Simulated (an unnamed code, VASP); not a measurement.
## Cross-check of Ge (bilayer of germanene) between VASP and the unnamed code

Aim: how closely do two programs agree when they are given the same cell, functional and k mesh? The cell is taken from a series of runs on this material, whose earlier steps may have relaxed, scaled, displaced or heated it; both programs get it as it stands.

Method: plane waves, with VASP 6.6.1 beside it; single point at PBE with D3(BJ) and single point at PBE with D3(BJ), spin-orbit coupling, in the unnamed code.

### Step 1. The structure

The cell holds 4 atoms: 4 Ge. Its edges and angles: a = 4.037 Å, b = 4.037 Å, c = 21.496 Å, α = 90.0°, β = 90.0°, γ = 120.0°. As first built, before any earlier steps moved the atoms (in the runner's words): upper sheet same orientation, shifted by (0.33, 0.67). Vacuum lies along c.

### Step 2. VASP: single point, PBE with D3(BJ)

With cell and atoms fixed, the geometry can't cause a difference; cores, projectors, grids and the points listed under the comparison can.

Lines of VASP's logs that name or quote its potential files are left out.

File INCAR:

```
SYSTEM = Ge
PREC = Accurate
ENCUT = 610
EDIFF = 1E-06
NELM = 100
ISMEAR = 0
SIGMA = 0.03
LREAL = .FALSE.
ALGO = Normal
GGA = PE
IVDW = 12
NBANDS = 34
LORBIT = 11
LWAVE = .FALSE.
LCHARG = .FALSE.
KPAR = 2
ISIF = 0
LDIPOL = .TRUE.
IDIPOL = 3
DIPOL = 0.5 0.5 0.5
LVHAR = .TRUE.
```

File POSCAR:

```
Ge
1.0
    4.0367434961      0.0000000000      0.0000000000
   -2.0183717481      3.4959224162      0.0000000000
    0.0000000000      0.0000000000     21.4961784408
Ge
4
Direct
    0.3333333300      0.6666666700      0.3954191200
    0.6666666700      0.3333333300      0.4278941600
    0.6666666700      0.3333333300      0.5721058400
    0.0000000000      0.0000000000      0.6045808800
```

File KPOINTS:

```
Automatic mesh
0
Gamma
9 9 1
0 0 0
```

PAW data sets: Ge_d_GW (PBE family, release 64).

On the command line:

```sh
mpirun -np 2 vasp_std
```

Numbers of over 12 decimals in the logs are rounded to 6 here.

What it wrote:

```text
[banner, memory and clock lines left out]
running    2 mpi-ranks, on    1 nodes
 distrk:  each k-point on    1 cores,    2 groups
 distr:  one band on    1 cores,    1 groups

 POSCAR found type information on POSCAR Ge
 POSCAR found :  1 types and       4 ions
 LDA part: xc-table for (Slater+PW92), standard interpolation
 POSCAR, INCAR and KPOINTS ok, starting setup
 FFT: planning ... GRIDC
 FFT: planning ... GRID_SOFT
 FFT: planning ... GRID
 WAVECAR not read
 entering main loop
       N       E                     dE             d eps       ncg     rms          rms(c)
DAV:   1     0.569521278285E+03    0.56952E+03   -0.31328E+04   934   0.391E+03
DAV:   2     0.124225831127E+03   -0.44530E+03   -0.44116E+03   880   0.914E+02
DAV:   3     0.560549066826E+01   -0.11862E+03   -0.11761E+03  1226   0.301E+02
DAV:   4    -0.145335403638E+02   -0.20139E+02   -0.20123E+02  1464   0.149E+02
DAV:   5    -0.165449980154E+02   -0.20115E+01   -0.20113E+01  1200   0.529E+01    0.850E+00
DAV:   6    -0.165463821742E+02   -0.13842E-02   -0.15841E+00  1528   0.129E+01    0.299E+00
DAV:   7    -0.164756186145E+02    0.70764E-01   -0.13425E-01  1224   0.552E+00    0.121E+00
DAV:   8    -0.164576776929E+02    0.17941E-01   -0.66938E-02  1224   0.352E+00    0.198E-01
DAV:   9    -0.164579602790E+02   -0.28259E-03   -0.12829E-02  1376   0.293E+00    0.170E-01
DAV:  10    -0.164572741884E+02    0.68609E-03   -0.32961E-03  1368   0.867E-01    0.909E-02
DAV:  11    -0.164569111911E+02    0.36300E-03   -0.10079E-03  1096   0.951E-01    0.467E-02
DAV:  12    -0.164568610596E+02    0.50131E-04   -0.31603E-04  1024   0.123E+00    0.352E-02
DAV:  13    -0.164571371464E+02   -0.27609E-03   -0.16102E-04  1304   0.276E-01    0.274E-02
DAV:  14    -0.164574626106E+02   -0.32546E-03   -0.10571E-04   996   0.175E-01    0.104E-02
DAV:  15    -0.164575830169E+02   -0.12041E-03   -0.39456E-05  1092   0.205E-01    0.493E-03
DAV:  16    -0.164576654322E+02   -0.82415E-04   -0.10358E-05   984   0.112E-01    0.381E-03
DAV:  17    -0.164576898336E+02   -0.24401E-04   -0.26483E-06   718   0.103E-01    0.264E-03
DAV:  18    -0.164577055001E+02   -0.15667E-04   -0.16514E-06   702   0.346E-02    0.731E-04
DAV:  19    -0.164577101131E+02   -0.46129E-05   -0.10097E-06   692   0.246E-02    0.988E-04
DAV:  20    -0.164577244352E+02   -0.14322E-04   -0.65537E-07   612   0.479E-02    0.592E-04
DAV:  21    -0.164577293732E+02   -0.49380E-05   -0.20497E-07   674   0.293E-02    0.492E-04
DAV:  22    -0.164577334432E+02   -0.40700E-05   -0.58437E-07   610   0.722E-03    0.846E-04
DAV:  23    -0.164577342204E+02   -0.77725E-06   -0.23942E-07   688   0.105E-02
   1 F= -.17337967E+02 E0= -.17337549E+02  d E =-.835836E-03
```

OUTCAR, selected parts (step 2):

```text
ion  position               nearest neighbor table
   1  0.333  0.667  0.395-   2 2.43   2 2.43   2 2.43
   2  0.667  0.333  0.428-   1 2.43   1 2.43   1 2.43   3 3.10
   3  0.667  0.333  0.572-   4 2.43   4 2.43   4 2.43   2 3.10
   4  0.000  0.000  0.605-   3 2.43   3 2.43   3 2.43

  LATTYP: Found a hexagonal cell.
 ALAT       =     4.0367434961
 C/A-ratio  =     5.3251286493

 Subroutine GETGRP returns: Found 12 space group operations
 (whereof  6 operations were pure point group operations)

The static configuration has the point symmetry C_3v.
 The point group associated with its full space group is D_3d.

 Found     12 irreducible k-points:

   k-points           NKPTS =     12   k-points in BZ     NKDIM =     12   number of bands    NBANDS=     34

   dimension x,y,z NGX =    36 NGY =   36 NGZ =  180
   dimension x,y,z NGXF=    72 NGYF=   72 NGZF=  360

   ENCUT  =  610.0 eV  44.83 Ry    6.70 a.u.   8.13  8.13 43.29*2*pi/ulx,y,z

   NELECT =      56.0000    total number of electrons

 k-points in reciprocal lattice and weights: Automatic mesh
   0.00000000  0.00000000  0.00000000       0.012
   0.11111111  0.00000000  0.00000000       0.074
   0.22222222  0.00000000  0.00000000       0.074
   0.33333333 -0.00000000  0.00000000       0.074
   0.44444444  0.00000000  0.00000000       0.074
   0.11111111  0.11111111  0.00000000       0.074
   0.22222222  0.11111111  0.00000000       0.148
   0.33333333  0.11111111  0.00000000       0.148
   0.44444444  0.11111111  0.00000000       0.074
   0.22222222  0.22222222  0.00000000       0.074
   0.33333333  0.22222222  0.00000000       0.148
   0.33333333  0.33333333  0.00000000       0.025

 dipolmoment           0.000000      0.000000     -0.000000 electrons x Angstroem

 average (electrostatic) potential at core
       1 -36.7934       2 -36.8723       3 -36.8723       4 -36.7934

 E-fermi :  -2.4431

 k-point     1 :       0.0000    0.0000    0.0000
  band No.  band energies     occupation
    ...
     24      -5.0095      2.00000
     25      -2.9682      2.00000
     26      -2.9682      2.00000
     27      -2.7284      2.00000
     28      -2.7284      2.00000
     29      -1.9860      0.00000
     30      -1.6690      0.00000
     31      -0.4968      0.00000
     32       1.3622      0.00000
     33       1.3761      0.00000
    ...

 k-point     2 :       0.1111    0.0000    0.0000
  band No.  band energies     occupation
    ...
     24      -5.3560      2.00000
     25      -4.2624      2.00000
     26      -3.6438      2.00000
     27      -3.2474      2.00000
     28      -2.9805      2.00000
     29      -0.7820      0.00000
     30      -0.6196      0.00000
     31      -0.4849      0.00000
     32       1.2128      0.00000
     33       1.5246      0.00000
    ...

 k-point     3 :       0.2222    0.0000    0.0000
  band No.  band energies     occupation
    ...
     24      -6.6866      2.00000
     25      -5.1983      2.00000
     26      -3.7851      2.00000
     27      -3.7739      2.00000
     28      -3.4925      2.00000
     29      -0.9500      0.00000
     30      -0.4530      0.00000
     31      -0.2043      0.00000
     32       1.5298      0.00000
     33       1.9982      0.00000
    ...

 Edisp (eV)   -0.88023

  energy-cutoff  :      610.00
  volume of cell :      303.36
      direct lattice vectors                 reciprocal lattice vectors
     4.036743496  0.000000000  0.000000000     0.247724435  0.143023769  0.000000000
    -2.018371748  3.495922416  0.000000000     0.000000000  0.286047538  0.000000000
     0.000000000  0.000000000 21.496178441     0.000000000  0.000000000  0.046519897

 POSITION                                       TOTAL-FORCE (eV/Angst)
 -----------------------------------------------------------------------------------
     -0.00000      2.33061      8.50000        -0.000000      0.000000     -0.044866
      2.01837      1.16531      9.19809        -0.000000     -0.000000      0.414124
      2.01837      1.16531     12.29809         0.000000     -0.000000     -0.414124
      0.00000      0.00000     12.99618         0.000000     -0.000000      0.044866
 -----------------------------------------------------------------------------------
    total drift:                               -0.000008      0.000005      0.000006

  FREE ENERGIE OF THE ION-ELECTRON SYSTEM (eV)
  ---------------------------------------------------
  free  energy   TOTEN  =       -17.3379667341 eV

  energy  without entropy=      -17.3371308977  energy(sigma->0) =      -17.33754882

 vacuum level on the upper side and lower side of the slab         2.123         2.123

 total charge
# of ion       s       p       d       tot
------------------------------------------
    1        1.166   1.104   9.989  12.259
    2        1.154   1.105   9.994  12.253
    3        1.154   1.105   9.994  12.253
    4        1.166   1.104   9.989  12.259
--------------------------------------------------
tot          4.640   4.418  39.967  49.024

[... 3 further parts left out ...]
```

Dispersion corrections of this kind ignore metallic screening and tend to overbind metals.

### Step 3. The unnamed code: single point, PBE with D3(BJ)

The unnamed code runs on its default PAW (the set named soft_2) files.

The same cell, functional, mesh and smearing now go to the unnamed code, which takes its cutoff from its data sets.

File input.yaml:

```yaml
crystal:
  lattice:
    - [4.0367434961, 0.0, 0.0]
    - [-2.0183717481, 3.4959224162, 0.0]
    - [0.0, 0.0, 21.4961784408]
  atoms:
    - { symbol: Ge, position: [0.33333333, 0.66666667, 0.39541912] }
    - { symbol: Ge, position: [0.66666667, 0.33333333, 0.42789416] }
    - { symbol: Ge, position: [0.66666667, 0.33333333, 0.57210584] }
    - { symbol: Ge, position: [0.0, 1.0, 0.60458088] }
hamiltonian:
  xc: pbe
  pseudopotentials: { kind: paw }
  dispersion: d3bj
kpoints:
  mp_grid: { grid: [9, 9, 1] }
scf:
  occupations: { method: gaussian, width: 0.03 }
  n_extra_bands: 5
efield:
  axis: 3
  dipole_correction: true
  ramp_width: 0.04
output:
  forces: true
  eigenvalues: true
```

On the command line:

```sh
dft run input.yaml --threads 2 --pin off --max-ram 4608MiB --backend cpu --events-out ev --progress --plain --runs-dir out
```

What it wrote:

```text
scf.n_extra_bands = 5 over 28 filled bands (N_el = 56.0): the run solves 33 bands
Engine: dft, aarch64-unknown-linux-gnu
Pseudopotentials: kind: paw
Pseudopotential: Ge, paw, valence charge 14, recommended cutoff 420 eV (normal), Ge.paw
Functional definition: PBE
  parameter kappa = 0.804
  parameter beta = 0.066725
  exchange = pbe_x(kappa = kappa, mu = beta*pi^2/3)
  correlation = pbe_c(beta = beta)
Crystal: 4 atoms, lattice volume = 303.357 Å³
Basis set: ecut = 420 eV, 5951 PW (Γ), exchange–correlation on 54×54×288 points (8 copies of the dense FFT grid, shifted against one another)
Bands: 33, of which v1, the nominal top of the filled ones, is band 28 counted from 1 (27 counted from 0)
Symmetry: 6 space group operations
k-points: 12 of 81 (time reversal used)
Non-local potential: Ge, projectors of the file, l = 0: 2, l = 1: 2, l = 2: 3, l = 3: 1
PAW form: soft (Blöchl's): semilocal exchange-correlation on the pseudo side does not see the compensation charge
PAW one-centre angular grid: Ge, 590 points (default); XC on 64 Gauss nodes
Initial density: superposition of atomic densities (neutral atoms: chi_scale 0, normalization atom), corrected by the library's trained network
Initial wavefunctions: pseudopotential atomic-orbital guess
Functional: x = pbe(κ = 0.804, μ = 0.219515), c = pbe(β = 0.066725)
SCF iter   1: F=—  HF=-17179.220530 eV  |F-HF|=—  |Δ(HF+E_count)|=         —  Δρ=1.69e-3  dr2=1.46e-2  ethr=1.77e-3  p=0.000 e·Å  D=4.75e-14 V/Å  ΔV_dip=-0.00 eV  dr2_dipole=7.54e-8  V_vac-E_F(+/−)=4.58/4.58 eV  ⟨swp⟩=7.1  Hψ=1673  notcnv=0
efield: sawtooth ramp at fractional position 0.9800 (placed from the atoms, in the widest stretch of the axis that holds none; the zero of the levels goes with the place), width 0.0400; the density the first Hamiltonian is built on has a dipole p = 0.000 e·Å; the dipole correction subtracts the counter field D = 4.75e-14 V/Å, which shifts the + side's vacuum level by -0.00 eV against the − side's; the planar-averaged density in the ramp window peaks in size at 1.1e-5 e/Å³
preconditioner: auto → LDOS  [metal: Δε(μ)=0.000 eV  Ē_g=21.552 eV  σ=0.030 eV  W_gap=0.00  n_scr=56 (ndim 8)  ℏωp=16.0 eV  f_vac=0.625  D(μ)=1.86/eV (n_scr^D=6)  β→1.0]
SCF iter   2: F=—  HF=-17179.217439 eV  |F-HF|=—  |Δ(HF+E_count)|=   3.09e-3  Δρ=8.96e-4  dr2=3.51e-3  ethr=2.61e-5  p=0.000 e·Å  D=1.03e-5 V/Å  ΔV_dip=-0.00 eV  dr2_dipole=1.25e-7  V_vac-E_F(+/−)=4.56/4.56 eV  ⟨swp⟩=2.4  Hψ=886  notcnv=0  defer=11
SCF iter   3: F=—  HF=-17179.216701 eV  |F-HF|=—  |Δ(HF+E_count)|=   7.39e-4  Δρ=2.82e-4  dr2=2.66e-4  ethr=6.27e-6  p=-0.000 e·Å  D=-3.64e-7 V/Å  ΔV_dip=0.00 eV  dr2_dipole=1.81e-9  V_vac-E_F(+/−)=4.57/4.57 eV  ⟨swp⟩=2.1  Hψ=771  notcnv=0  defer=11
SCF iter   4: F=—  HF=-17179.216642 eV  |F-HF|=—  |Δ(HF+E_count)|=   5.82e-5  Δρ=1.04e-4  dr2=5.44e-5  ethr=4.74e-7  p=-0.000 e·Å  D=-1.87e-6 V/Å  ΔV_dip=0.00 eV  dr2_dipole=6.78e-9  V_vac-E_F(+/−)=4.56/4.56 eV  ⟨swp⟩=2.0  Hψ=722  notcnv=0  defer=11
SCF iter   5: F=—  HF=-17179.216549 eV  |F-HF|=—  |Δ(HF+E_count)|=   9.33e-5  Δρ=3.09e-5  dr2=8.06e-6  ethr=9.72e-8  p=-0.000 e·Å  D=-3.18e-7 V/Å  ΔV_dip=0.00 eV  dr2_dipole=2.15e-10  V_vac-E_F(+/−)=4.56/4.56 eV  ⟨swp⟩=2.0  Hψ=723  notcnv=0  defer=11
SCF iter   6: F=—  HF=-17179.216551 eV  |F-HF|=—  |Δ(HF+E_count)|=   2.20e-6  Δρ=1.08e-5  dr2=4.62e-7  ethr=1.44e-8  p=0.000 e·Å  D=2.73e-7 V/Å  ΔV_dip=-0.00 eV  dr2_dipole=1.29e-11  V_vac-E_F(+/−)=4.56/4.56 eV  ⟨swp⟩=3.0  Hψ=710  notcnv=0  defer=11
SCF iter   7: F=-17179.216551 eV  HF=-17179.216551 eV  |F-HF|=2.72e-8  |Δ(HF+E_count)|=   1.13e-7  Δρ=3.01e-6  dr2=6.32e-8  ethr=1.79e-10  p=0.000 e·Å  D=7.10e-8 V/Å  ΔV_dip=-0.00 eV  dr2_dipole=3.84e-12  V_vac-E_F(+/−)=4.56/4.56 eV  ⟨swp⟩=10.2  Hψ=1791  notcnv=0
SCF 1 converged in 7 iterations: F = -17179.216551 eV  dr2 = 6.32e-8
  greatest PAW one-centre occupation: 0.998 electrons in one spin orbital (limit 2), on the Ge atom at site 0 (counted from 0), in its partial waves of l = 2
SCF converged after 7 iterations
Free energy (F): -17179.216551 eV
Harris-Foulkes:  -17179.216551 eV  (|F-HF|=2.72e-8)
Internal energy: -17179.215716 eV  (E = F + TS)
E sigma→0 (E₀):  -17179.216134 eV
Entropy (-TS):   -0.000836 eV (-0.209 meV/atom)
Fermi energy:    -0.750857 eV
Dipole field:    D = -0.000002 V/Å  (p = -0.000003 e·Å, saw-weighted, corrected)
Work function:   Φ+ = 4.5636 eV   Φ− = 4.5635 eV
Levels:          The Fermi level and band energies are counted from a zero that moves with the ramp; work functions are not
--- Per-component energies (eV) ---
  E_band       = -1092.782245
  E_kinetic    = 440.539929
  E_local      = -43947.778014  (includes V_loc(G=0)·N_el)
  E_nonlocal   = 1668.923720
  E_hartree    = 21120.834416
  E_xc         = -299.423054
  E_vxc        = -254.222358  (∫ρ·V_xc dr)
  E_paw        = -8074.054478  (= ΣΔE_a)
  E_vpaw       = -1241.905168  (= ΣTr[D̂ρ^β])
  E_aug_tail   = 0.001331  (compensation charges beyond the density's cutoff)
  E_efield     = 0.000000  (sawtooth field / dipole correction)
  E_vefield    = 0.000000  (∫n·V_field dr)
  E_ewald      = 11912.620774
  E_disp       = -0.880341  (pairwise vdW)
  E_smearing   = -0.000836  (= −TS)
  E_closure    = 0.000000  (closes the sum)
  Σ components = -17179.216551   (vs F -17179.216551, Δ=0.00e0)
--- Forces (eV/Å), atoms counted from 1 ---
  atom   1  Ge    -0.00000000     0.00000000    -0.03890412
  atom   2  Ge     0.00000000    -0.00000000     0.40923373
  atom   3  Ge    -0.00000000     0.00000000    -0.40923518
  atom   4  Ge     0.00000000     0.00000000     0.03890536
  max |Σ_I F_I| component: 2.07e-7 eV/Å
--- Band table (eV; the first three rows and the last of 12) ---
  k-point 0: bands = [... 24 lower, -1.2751, -1.2751, -1.0358, -1.0358, -0.2854, 0.0325, 1.1934, 3.0473, ... 1 higher]
  k-point 1: bands = [... 24 lower, -2.5652, -1.9479, -1.5538, -1.2873, 0.9144, 1.0754, 1.2074, 2.8987, ... 1 higher]
  k-point 2: bands = [... 24 lower, -3.5014, -2.0904, -2.0801, -1.7981, 0.7412, 1.2384, 1.4885, 3.2210, ... 1 higher]
  k-point 11: bands = [... 24 lower, -4.4281, -4.4281, -2.1128, -0.7509, -0.7509, 0.9642, 3.6567, 3.6567, ... 1 higher]
```

Run time: 7.7 s. Hardware: 2 threads of Arm Neoverse N1, shared host; peak memory 0.44 GiB.

### Step 4. Side by side

Known differences besides the potentials themselves: the cutoff is 420 eV in the unnamed code and 610 eV in VASP; VASP leaves aspherical gradient terms in its spheres out (LASPH is not set), the unnamed code keeps them. Total energies have different zeros and are not compared.

The two programs side by side:

| quantity | unnamed code | VASP | difference |
| --- | --- | --- | --- |
| work function, lower of the two faces (eV) | 4.56 | 4.57 | 0.00 |
| work function, higher of the two faces (eV) | 4.56 | 4.57 | 0.00 |

Forces (eV/Å; atoms numbered as in POSCAR):

| atom | unnamed code x, y, z | VASP x, y, z |
| --- | --- | --- |
| Ge1 | 0.000, 0.000, -0.039 | 0.000, 0.000, -0.045 |
| Ge2 | 0.000, 0.000, 0.409 | 0.000, 0.000, 0.414 |
| Ge3 | 0.000, 0.000, -0.409 | 0.000, 0.000, -0.414 |
| Ge4 | 0.000, 0.000, 0.039 | 0.000, 0.000, 0.045 |

The forces differ by 3.1 meV/Å r.m.s., which is 1.9 % of the r.m.s. force of 0.17 eV/Å (both taken over all components).

### Step 5. Further runs

Further runs change the set-up of one program: the unnamed code's method, potentials or start, or VASP's data sets, cutoff or form of LDA. The table gives the unnamed code less VASP for each quantity, since a change that brings one quantity closer may part another.

| run | r.m.s. force difference (meV/Å) | work function, lower of the two faces (eV) | work function, higher of the two faces (eV) |
| --- | --- | --- | --- |
| as above | 3.1 | -0.0026 | -0.0025 |
| VASP with the data sets Ge_h and a cutoff of 660 eV | 8.2 | -0.0014 | -0.0013 |

(Part 1 of 2 ends here.)

[Lines on the potential files, build, host, timing and source positions are cut from VASP's logs without a mark.]

[Logs are printed without paths, hosts, clocks, repeated set-up lines and the standing remarks that a program may print on its own settings, such as how far it seeks lower states.]

[Hosts, paths, dates, database ids (printed as entryN), source tags and the programs' standing remarks are cut or masked in the printed files.]
